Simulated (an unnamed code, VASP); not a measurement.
**Zr3C2Cl2 in two plane-wave programs**

Wanted: the spread between two codes on one cell, functional and k mesh. The cell is taken from a series of runs on this material, whose earlier steps may have relaxed, scaled, displaced or heated it; both programs get it as it stands.

Method: plane waves, with VASP 6.6.1 beside it; PBE, in the unnamed code.

### 1. Starting point

The cell holds 7 atoms: 2 Cl, 3 Zr and 2 C. Cell: a = 3.417 Å, b = 3.417 Å, c = 23.200 Å, α = 90.0°, β = 90.0°, γ = 120.0°. It derives from Zr3C2. Kind MXene sheet; termination Cl; lattice typed, then relaxed in the plane. Vacuum lies along c.

### 2. The unnamed code: single point, PBE

The unnamed code runs on its default PAW (the set named soft_2) files.

A single point takes one fixed geometry, so differences don't come from the geometry; what else differs is listed under the comparison.

Contents of input.yaml:

```yaml
crystal:
  lattice:
    - [3.416922588, 0.0, 0.0]
    - [-1.708461294, 2.959141764, 0.0]
    - [0.0, 0.0, 23.2]
  atoms:
    - { symbol: Cl, position: [0.6666666667, 0.3333333333, 0.686553431] }
    - { symbol: Zr, position: [0.3333333333, 0.6666666667, 0.6083812606] }
    - { symbol: C, position: [0.0, 0.0, 0.5603166715] }
    - { symbol: Zr, position: [0.6666666667, 0.3333333333, 0.5] }
    - { symbol: C, position: [0.3333333333, 0.6666666667, 0.4396833285] }
    - { symbol: Zr, position: [0.0, 0.0, 0.3916187394] }
    - { symbol: Cl, position: [0.6666666667, 0.3333333333, 0.313446569] }
kpoints:
  mp_grid: { grid: [12, 12, 1] }
scf:
  occupations: { method: fermi_dirac, width: 0.05 }
  n_extra_bands: 8
hamiltonian:
  xc: pbe
  pseudopotentials: { kind: paw }
output:
  forces: true
  write_potential: true
  volumetric_format: []
  efg: { contact_densities: true }
  dos:
    projected: true
    de: 0.05
    e_range: [-30, 12]
    method: { smearing: { sigma: 0.15, scheme: gaussian } }
  eigenstates:
    kpoints:
      - [0.33333333, 0.33333333, 0.0]
      - [0.31666667, 0.31666667, 0.0]
      - [0.3, 0.3, 0.0]
      - [0.28333333, 0.28333333, 0.0]
      - [0.26666667, 0.26666667, 0.0]
      - [0.25, 0.25, 0.0]
      - [0.23333333, 0.23333333, 0.0]
      - [0.21666667, 0.21666667, 0.0]
      - [0.2, 0.2, 0.0]
      - [0.18333333, 0.18333333, 0.0]
      - [0.16666667, 0.16666667, 0.0]
      - [0.15, 0.15, 0.0]
      - [0.13333333, 0.13333333, 0.0]
      - [0.11666667, 0.11666667, 0.0]
      - [0.1, 0.1, 0.0]
      - [0.08333333, 0.08333333, 0.0]
      - [0.06666667, 0.06666667, 0.0]
      - [0.05, 0.05, 0.0]
      - [0.03333333, 0.03333333, 0.0]
      - [0.01666667, 0.01666667, 0.0]
      - [0.0, 0.0, 0.0]
      - [0.02777778, 0.0, 0.0]
      - [0.05555556, 0.0, 0.0]
      - [0.08333333, 0.0, 0.0]
      - [0.11111111, 0.0, 0.0]
      - [0.13888889, 0.0, 0.0]
      - [0.16666667, 0.0, 0.0]
      - [0.19444444, 0.0, 0.0]
      - [0.22222222, 0.0, 0.0]
      - [0.25, 0.0, 0.0]
      - [0.27777778, 0.0, 0.0]
      - [0.30555556, 0.0, 0.0]
      - [0.33333333, 0.0, 0.0]
      - [0.36111111, 0.0, 0.0]
      - [0.38888889, 0.0, 0.0]
      - [0.41666667, 0.0, 0.0]
      - [0.44444444, 0.0, 0.0]
      - [0.47222222, 0.0, 0.0]
      - [0.5, 0.0, 0.0]
      - [0.48333333, 0.03333333, 0.0]
      - [0.46666667, 0.06666667, 0.0]
      - [0.45, 0.1, 0.0]
      - [0.43333333, 0.13333333, 0.0]
      - [0.41666667, 0.16666667, 0.0]
      - [0.4, 0.2, 0.0]
      - [0.38333333, 0.23333333, 0.0]
      - [0.36666667, 0.26666667, 0.0]
      - [0.35, 0.3, 0.0]
    e_range: [-8.0, 4.0]
    unfold:
      supercell_matrix: [[1, 0, 0], [0, 1, 0], [0, 0, 1]]
      layers:
        axis: 3
        edges: [0.150862, 0.422414, 0.450431, 0.549569, 0.577586, 0.849138]
```

Launch:

```sh
> dft run input.yaml --threads 4 --pin off --max-ram 6144MiB --backend cpu --events-out ev --progress --plain --runs-dir out
```

Numbers of over 12 decimals in the logs are rounded to 6 here.

Output:

```text
scf.n_extra_bands = 8 over 29 filled bands (N_el = 58.0): the run solves 37 bands
Zr: output.efg is read without spin–orbit coupling, which moves field gradients at and beside such atoms by some per cent and up to a factor of two; PAW files take it under magnetization.noncollinear and magnetization.spin_orbit
Engine: dft, aarch64-unknown-linux-gnu
Pseudopotentials: kind: paw
Pseudopotential: Cl, paw, valence charge 7, recommended cutoff 420 eV (normal), Cl.paw
Pseudopotential: Zr, paw, valence charge 12, recommended cutoff 420 eV (normal), Zr.paw
Pseudopotential: C, paw, valence charge 4, recommended cutoff 420 eV (normal), C.paw
Functional definition: PBE
  parameter kappa = 0.804
  parameter beta = 0.066725
  exchange = pbe_x(kappa = kappa, mu = beta*pi^2/3)
  correlation = pbe_c(beta = beta)
Crystal: 7 atoms, lattice volume = 234.579 Å³
Basis set: ecut = 420 eV, 4565 PW (Γ), exchange–correlation on 48×48×320 points (8 copies of the dense FFT grid, shifted against one another)
Bands: 37, of which v1, the nominal top of the filled ones, is band 29 counted from 1 (28 counted from 0)
Symmetry: 12 space group operations
Space group: P-3m1 (ITA 164), of the structure as read, at distance tolerance 6.2e-5 Å
k-points: 19 of 144
Non-local potential: Cl, projectors of the file, l = 0: 2, l = 1: 2, l = 2: 2
Non-local potential: Zr, projectors of the file, l = 0: 3, l = 1: 2, l = 2: 2, l = 3: 2
Non-local potential: C, projectors of the file, l = 0: 2, l = 1: 2, l = 2: 1
PAW form: soft (Blöchl's): semilocal exchange-correlation on the pseudo side does not see the compensation charge
PAW one-centre angular grid: Cl, 110 points (default); XC on 64 Gauss nodes
PAW one-centre angular grid: Zr, 590 points (default); XC on 64 Gauss nodes
PAW one-centre angular grid: C, 110 points (default); XC on 64 Gauss nodes
Initial density: superposition of atomic densities (neutral atoms: chi_scale 0, normalization atom), corrected by the library's trained network
Initial wavefunctions: pseudopotential atomic-orbital guess
Functional: x = pbe(κ = 0.804, μ = 0.219515), c = pbe(β = 0.066725)
SCF iter   1: F=—  HF=-15221.817376 eV  |F-HF|=—  |Δ(HF+E_count)|=         —  Δρ=3.46e-3  dr2=4.07e-1  ethr=1.77e-3  ⟨swp⟩=6.6  Hψ=3261  notcnv=0  defer=3
preconditioner: auto → LDOS  [metal: Δε(μ)=0.027 eV  Ē_g=8.575 eV  σ=0.050 eV  W_gap=0.13  n_scr=32 (ndim 8)  ℏωp=14.1 eV  f_vac=0.500  D(μ)=2.29/eV (n_scr^D=8)  β→1.0]
SCF iter   2: F=—  HF=-15221.782504 eV  |F-HF|=—  |Δ(HF+E_count)|=   3.49e-2  Δρ=2.98e-3  dr2=5.22e-2  ethr=7.02e-4  ⟨swp⟩=3.0  Hψ=1291  notcnv=0  defer=23
SCF iter   3: F=—  HF=-15221.772490 eV  |F-HF|=—  |Δ(HF+E_count)|=   1.00e-2  Δρ=1.10e-3  dr2=6.44e-3  ethr=9.00e-5  ⟨swp⟩=2.1  Hψ=1071  notcnv=0  defer=23
SCF iter   4: F=—  HF=-15221.771224 eV  |F-HF|=—  |Δ(HF+E_count)|=   1.27e-3  Δρ=2.55e-4  dr2=3.36e-4  ethr=1.11e-5  ⟨swp⟩=2.1  Hψ=944  notcnv=0  defer=23
SCF iter   5: F=—  HF=-15221.771219 eV  |F-HF|=—  |Δ(HF+E_count)|=   4.51e-6  Δρ=7.38e-5  dr2=1.00e-5  ethr=5.79e-7  ⟨swp⟩=2.0  Hψ=988  notcnv=0  defer=23
SCF iter   6: F=—  HF=-15221.771064 eV  |F-HF|=—  |Δ(HF+E_count)|=   1.55e-4  Δρ=1.92e-5  dr2=7.59e-7  ethr=1.73e-8  ⟨swp⟩=2.1  Hψ=1098  notcnv=0  defer=23
SCF iter   7: F=-15221.771065 eV  HF=-15221.771065 eV  |F-HF|=4.66e-8  |Δ(HF+E_count)|=   5.95e-7  Δρ=4.49e-6  dr2=4.65e-8  ethr=1.72e-10  ⟨swp⟩=19.7  Hψ=6340  notcnv=0
SCF 1 converged in 7 iterations: F = -15221.771065 eV  dr2 = 4.65e-8
  greatest PAW one-centre occupation: 0.996 electrons in one spin orbital (limit 2), on the Zr atom at site 5 (counted from 0), in its partial waves of l = 0
NSCF: frozen V_eff on 48 k-points
WARN: The input density's exchange-correlation potential varies sharply where the density is thin. Do not read a vacuum level from v_tot or v_xc, or from such a field of the output density. On a cell that repeats whose density bears no net charge and no dipole along the vacuum's axis use v_es (v_loc + v_h of the components); under efield.dipole_correction with no amplitude use v_es + v_field, which holds any external [...]
SCF converged after 7 iterations
Free energy (F): -15221.771065 eV
Harris-Foulkes:  -15221.771065 eV  (|F-HF|=4.66e-8)
Internal energy: -15221.753306 eV  (E = F + TS)
E sigma→0 (E₀):  -15221.762185 eV
Entropy (-TS):   -0.017759 eV (-2.537 meV/atom)
Fermi energy:    3.964277 eV
--- Per-component energies (eV) ---
  E_band       = -771.724800
  E_kinetic    = 1502.086404
  E_local      = -42494.330644  (includes V_loc(G=0)·N_el)
  E_nonlocal   = 345.263057
  E_hartree    = 20531.061623
  E_xc         = -799.950340
  E_vxc        = -942.184663  (∫ρ·V_xc dr)
  E_paw        = -10376.472050  (= ΣΔE_a)
  E_vpaw       = -244.668415  (= ΣTr[D̂ρ^β])
  E_aug_tail   = 0.000262  (compensation charges beyond the density's cutoff)
  E_ewald      = 16070.588381
  E_smearing   = -0.017759  (= −TS)
  E_closure    = 0.000000  (closes the sum)
  Σ components = -15221.771065   (vs F -15221.771065, Δ=0.00e0)
--- Forces (eV/Å), atoms counted from 1 ---
  atom   1  Cl     0.00000000    -0.00000000     0.00011255
  atom   2  Zr    -0.00000000     0.00000000    -0.00084536
  atom   3  C     -0.00000000    -0.00000000     0.00139935
  atom   4  Zr     0.00000000     0.00000000     0.00000000
  atom   5  C      0.00000000     0.00000000    -0.00139935
  atom   6  Zr     0.00000000    -0.00000000     0.00084536
  atom   7  Cl     0.00000000     0.00000000    -0.00011255
  max |Σ_I F_I| component: 9.25e-18 eV/Å
--- PAW observables at the nuclei: V_zz in 10²¹ V/m², potentials from the cell's mean, atoms counted from 1 ---
  atom   1  Cl V_zz =    +2.619644   η = 0.0000   by run symmetry: allowed
            electrostatic potential = -1771.482997 V   contact ρ = 24095.599729 e/Å³
  atom   2  Zr V_zz =    +2.885229   η = 0.0000   by run symmetry: allowed
            electrostatic potential = -5916.480304 V   contact ρ = 490518.644705 e/Å³
  atom   3  C  V_zz =    +0.658601   η = 0.0000   by run symmetry: allowed
            electrostatic potential = -410.946178 V   contact ρ = 869.399616 e/Å³
  atom   4  Zr V_zz =    +0.043923   η = 0.0000   by run symmetry: allowed
            electrostatic potential = -5917.229671 V   contact ρ = 490516.576583 e/Å³
  atom   5  C  V_zz =    +0.658601   η = 0.0000   by run symmetry: allowed
            electrostatic potential = -410.946178 V   contact ρ = 869.399616 e/Å³
  atom   6  Zr V_zz =    +2.885229   η = 0.0000   by run symmetry: allowed
            electrostatic potential = -5916.480304 V   contact ρ = 490518.644705 e/Å³
  atom   7  Cl V_zz =    +2.619644   η = 0.0000   by run symmetry: allowed
            electrostatic potential = -1771.482997 V   contact ρ = 24095.599729 e/Å³
--- Band table (eV; the first three rows and the last of 19) ---
  k-point 0: bands = [... 25 lower, 1.3896, 1.8254, 1.8254, 4.0142, 4.0142, 4.5946, 5.1699, 5.1699, ... 4 higher]
  k-point 1: bands = [... 25 lower, 1.4028, 1.5421, 1.7493, 3.8020, 4.1610, 4.5715, 5.1298, 5.2463, ... 4 higher]
  k-point 2: bands = [... 25 lower, 1.0454, 1.3646, 1.6218, 3.2549, 4.5550, 4.5577, 5.1968, 5.4686, ... 4 higher]
  k-point 18: bands = [... 25 lower, 0.6922, 1.0962, 1.0962, 4.8741, 4.8741, 4.9882, 5.4757, 5.8856, ... 4 higher]
```

The job ended after 11 s (4 threads of Arm Neoverse V1, shared host; peak memory 0.75 GiB).

### 3. VASP: single point, PBE

The same cell, functional, mesh and smearing now go to VASP, with its own data sets.

Lines of VASP's logs that name or quote its potential files are left out.

Contents of INCAR:

```
SYSTEM = Zr3C2Cl2
PREC = Accurate
ENCUT = 520
EDIFF = 1E-06
NELM = 120
ISMEAR = -1
SIGMA = 0.05
LREAL = .FALSE.
ALGO = Normal
GGA = PE
NBANDS = 36
LASPH = .TRUE.
LORBIT = 11
LWAVE = .FALSE.
LCHARG = .FALSE.
ISIF = 2
GGA_COMPAT = .FALSE.
KPAR = 2
```

Contents of POSCAR:

```
Zr3C2Cl2
1.0
    3.4169225880      0.0000000000      0.0000000000
   -1.7084612940      2.9591417640      0.0000000000
    0.0000000000      0.0000000000     23.2000000000
Cl Zr C
2 3 2
Direct
    0.6666666667      0.3333333333      0.6865534310
    0.6666666667      0.3333333333      0.3134465690
    0.3333333334      0.6666666666      0.6083812606
    0.6666666667      0.3333333333      0.5000000000
    0.0000000000      1.0000000000      0.3916187394
    0.0000000000      1.0000000000      0.5603166715
    0.3333333334      0.6666666666      0.4396833285
```

Contents of KPOINTS:

```
Automatic mesh
0
Gamma
12 12 1
0 0 0
```

PAW data sets: Cl, Zr_sv and C (PBE family, release 64).

Launch:

```sh
> mpirun -np 2 vasp_std
```

Output:

```text
[banner, memory and clock lines left out]
running    2 mpi-ranks, on    1 nodes
 distrk:  each k-point on    1 cores,    2 groups
 distr:  one band on    1 cores,    1 groups

 POSCAR found type information on POSCAR ClZrC
 POSCAR found :  3 types and       7 ions
 LDA part: xc-table for (Slater+PW92), standard interpolation
 POSCAR, INCAR and KPOINTS ok, starting setup
 FFT: planning ... GRIDC
 FFT: planning ... GRID_SOFT
 FFT: planning ... GRID
 WAVECAR not read
 entering main loop
       N       E                     dE             d eps       ncg     rms          rms(c)
DAV:   1     0.598581939066E+03    0.59858E+03   -0.29042E+04  1464   0.143E+03
DAV:   2    -0.588069058430E+01   -0.60446E+03   -0.59406E+03  1720   0.403E+02
DAV:   3    -0.622072477858E+02   -0.56327E+02   -0.55842E+02  1976   0.105E+02
DAV:   4    -0.671487261335E+02   -0.49415E+01   -0.49350E+01  2480   0.279E+01
DAV:   5    -0.673567654433E+02   -0.20804E+00   -0.20802E+00  1996   0.463E+00    0.337E+01
DAV:   6    -0.570688518711E+02    0.10288E+02   -0.59811E+01  1636   0.323E+01    0.126E+01
DAV:   7    -0.571200973931E+02   -0.51246E-01   -0.55876E+00  1892   0.102E+01    0.605E+00
DAV:   8    -0.570806224773E+02    0.39475E-01   -0.10218E+00  1840   0.498E+00    0.158E+00
DAV:   9    -0.570587699651E+02    0.21853E-01   -0.16010E-01  1812   0.188E+00    0.821E-01
DAV:  10    -0.570592547088E+02   -0.48474E-03   -0.34058E-02  2000   0.856E-01    0.293E-01
DAV:  11    -0.570579252193E+02    0.13295E-02   -0.13835E-02  1848   0.415E-01    0.135E-01
DAV:  12    -0.570578887774E+02    0.36442E-04   -0.12600E-03  1776   0.163E-01    0.592E-02
DAV:  13    -0.570579814416E+02   -0.92664E-04   -0.32765E-04  1936   0.693E-02    0.274E-02
DAV:  14    -0.570580453468E+02   -0.63905E-04   -0.27733E-05  1864   0.228E-02    0.155E-02
DAV:  15    -0.570581993769E+02   -0.15403E-03   -0.39054E-05  1584   0.251E-02    0.836E-03
DAV:  16    -0.570583086605E+02   -0.10928E-03   -0.22954E-05  1476   0.130E-02    0.545E-03
DAV:  17    -0.570583320193E+02   -0.23359E-04   -0.29635E-06  1424   0.670E-03    0.205E-03
DAV:  18    -0.570583535521E+02   -0.21533E-04   -0.96678E-07  1236   0.372E-03    0.105E-03
DAV:  19    -0.570583569900E+02   -0.34379E-05   -0.20725E-07  1128   0.192E-03    0.568E-04
DAV:  20    -0.570583595924E+02   -0.26024E-05   -0.11530E-07  1084   0.118E-03    0.427E-04
DAV:  21    -0.570583604940E+02   -0.90155E-06   -0.67508E-08  1044   0.799E-04
   1 F= -.57058360E+02 E0= -.57049490E+02  d E =-.177419E-01
```

From OUTCAR (step 3):

```text
ion  position               nearest neighbor table
   1  0.667  0.333  0.687-   3 2.68   3 2.68   3 2.68
   2  0.667  0.333  0.313-   5 2.68   5 2.68   5 2.68
   3  0.333  0.667  0.608-   6 2.27   6 2.27   6 2.27   1 2.68   1 2.68   1 2.68   4 3.20   4 3.20
                             4 3.20
   4  0.667  0.333  0.500-   6 2.42   7 2.42   7 2.42   6 2.42   7 2.42   6 2.42   5 3.20   3 3.20
                             3 3.20   5 3.20   3 3.20   5 3.20
   5  0.000  0.000  0.392-   7 2.27   7 2.27   7 2.27   2 2.68   2 2.68   2 2.68   4 3.20   4 3.20
                             4 3.20
   6  0.000  0.000  0.560-   3 2.27   3 2.27   3 2.27   4 2.42   4 2.42   4 2.42
   7  0.333  0.667  0.440-   5 2.27   5 2.27   5 2.27   4 2.42   4 2.42   4 2.42

  LATTYP: Found a hexagonal cell.
 ALAT       =     3.4169225880
 C/A-ratio  =     6.7897353254

 Subroutine GETGRP returns: Found 12 space group operations
 (whereof  6 operations were pure point group operations)

The static configuration has the point symmetry C_3v.
 The point group associated with its full space group is D_3d.

 Found     19 irreducible k-points:

   k-points           NKPTS =     19   k-points in BZ     NKDIM =     19   number of bands    NBANDS=     36

   dimension x,y,z NGX =    28 NGY =   28 NGZ =  180
   dimension x,y,z NGXF=    56 NGYF=   56 NGZF=  360

   ENCUT  =  520.0 eV  38.22 Ry    6.18 a.u.   6.35  6.35 43.14*2*pi/ulx,y,z

   NELECT =      58.0000    total number of electrons

 k-points in reciprocal lattice and weights: Automatic mesh
   0.00000000  0.00000000  0.00000000       0.007
   0.08333333 -0.00000000  0.00000000       0.042
   0.16666667 -0.00000000  0.00000000       0.042
   0.25000000 -0.00000000  0.00000000       0.042
   0.33333333 -0.00000000  0.00000000       0.042
   0.41666667 -0.00000000  0.00000000       0.042
   0.50000000 -0.00000000  0.00000000       0.021
   0.08333333  0.08333333  0.00000000       0.042
   0.16666667  0.08333333  0.00000000       0.083
[...]
0.33333333  0.25000000  0.00000000       0.083
   0.33333333  0.33333333  0.00000000       0.014

 average (electrostatic) potential at core
       1 -95.2597       2 -95.2597       3 -82.2281       4 -81.5118       5 -82.2282
       6 -52.3294       7 -52.3294

 E-fermi :   2.0613

 k-point     1 :       0.0000    0.0000    0.0000
  band No.  band energies     occupation
    ...
     26      -0.5146      2.00000
     27      -0.0799      2.00000
     28      -0.0799      2.00000
     29       2.1117      0.53459
     30       2.1117      0.53459
     31       2.6924      0.00001
     32       3.2698      0.00000
     33       3.2698      0.00000
     34       3.9901      0.00000
     35       4.1936      0.00000
    ...

 k-point     2 :       0.0833   -0.0000    0.0000
  band No.  band energies     occupation
    ...
     25      -1.0669      2.00000
     26      -0.5014      2.00000
     27      -0.3621      2.00000
     28      -0.1554      2.00000
     29       1.8993      1.92459
     30       2.2584      0.03806
     31       2.6692      0.00001
     32       3.2295      0.00000
     33       3.3459      0.00000
     34       3.7595      0.00000
    ...

 k-point     3 :       0.1667   -0.0000    0.0000
  band No.  band energies     occupation
    ...
     25      -1.0924      2.00000
     26      -0.8578      2.00000
     27      -0.5390      2.00000
     28      -0.2820      2.00000
     29       1.3520      2.00000
     30       2.6527      0.00001
     31       2.6552      0.00001
     32       3.2964      0.00000
     33       3.5679      0.00000
     34       3.5750      0.00000
    ...

  Total        0.1131697      0.1131697      0.0556539     -0.0000000      0.0000000      0.0000000
  in kB        0.7729509      0.7729509      0.3801167     -0.0000000      0.0000000      0.0000000
  external PRESSURE =       0.6420062 kB  Pullay stress =       0.0000000 kB

  energy-cutoff  :      520.00
  volume of cell :      234.58
      direct lattice vectors                 reciprocal lattice vectors
     3.416922588  0.000000000  0.000000000     0.292661005  0.168967910  0.000000000
    -1.708461294  2.959141764  0.000000000     0.000000000  0.337935821  0.000000000
     0.000000000  0.000000000 23.200000000     0.000000000  0.000000000  0.043103448

 POSITION                                       TOTAL-FORCE (eV/Angst)
 -----------------------------------------------------------------------------------
      1.70846      0.98638     15.92804         0.000000      0.000000      0.007154
      1.70846      0.98638      7.27196         0.000000     -0.000000     -0.007154
      0.00000      1.97276     14.11445        -0.000000     -0.000000      0.010432
      1.70846      0.98638     11.60000        -0.000000      0.000000     -0.000000
      0.00000      0.00000      9.08555         0.000000      0.000000     -0.010432
      0.00000      0.00000     12.99935        -0.000000      0.000000      0.000230
      0.00000      1.97276     10.20065         0.000000      0.000000     -0.000230
 -----------------------------------------------------------------------------------
    total drift:                               -0.000001      0.000001     -0.000003

  FREE ENERGIE OF THE ION-ELECTRON SYSTEM (eV)
  ---------------------------------------------------
  free  energy   TOTEN  =       -57.0583604940 eV

  energy  without entropy=      -57.0406186045  energy(sigma->0) =      -57.04948955

 total charge
# of ion       s       p       d       tot
------------------------------------------
    1        1.602   3.545   0.000   5.146
    2        1.602   3.545   0.000   5.146
    3        2.170   6.012   1.645   9.828
    4        2.162   6.027   1.617   9.806
    5        2.170   6.012   1.645   9.828
    6        0.877   1.491   0.000   2.368
    7        0.877   1.491   0.000   2.368
--------------------------------------------------
tot         11.460  28.123   4.908  44.491

[... 3 further parts left out ...]
```

### 4. Differences

Known differences besides the potentials themselves: the cutoff is 420 eV in the unnamed code and 520 eV in VASP. Total energies have different zeros and are not compared.

The largest component of a force difference here is 11 meV/Å. Where the cell holds vacuum, a pressure given here is an average over it and none of the material.

### 5. Results

| Item | Value |
| --- | --- |
| r.m.s. force difference (single point, PBE) | 4.1 meV/Å |

In words: The r.m.s. force difference is 4.1 meV/Å (single point, PBE), within the 12 meV/Å picked in this series as the mark of a large difference. How closely two codes agree says nothing of how well the functional describes the real material.

[Lines on the potential files, build, host, timing and source positions are cut from VASP's logs without a mark.]

[Logs are printed without paths, hosts, clocks, repeated set-up lines and the standing remarks that a program may print on its own settings, such as how far it seeks lower states.]

[Hosts, paths, dates, database ids (printed as entryN), source tags and the programs' standing remarks are cut or masked in the printed files.]

[VASP runs that did not converge can be left out without a line of their own.]
